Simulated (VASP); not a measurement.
A 71-atom supercell of AlN (wurtzite) holds Si on the Al site with a neighbouring N vacancy in charge state +0. It is relaxed twice with PBE, once without spin polarisation (0 μB) and once with the total moment held at 2 μB, and the HSE06 energies are taken at these fixed geometries. The numbers are results of HSE06 screened hybrid, VASP's PBE PAW potentials (set 64) (plane waves; VASP), not measurements. Settings: PREC = Normal, LREAL = Auto, ISYM = 0, EDIFF = 1E-5, 400 eV cut-off, 1×1×1 Γ-centred mesh, Gaussian smearing of 0.050 eV, potentials Al N Si.

The supercell is sampled at Γ alone, which is coarse: total energies, pressure and levels can be off, energies of defects by several tenths of an eV.

Q: Which spin state lies lower, and by how much?

A: The state with 0 μB lies lower, by 0.37 eV.

The cell is a supercell with a defect, built from AlN (wurtzite). The cell's shape comes from a PBE relaxation.
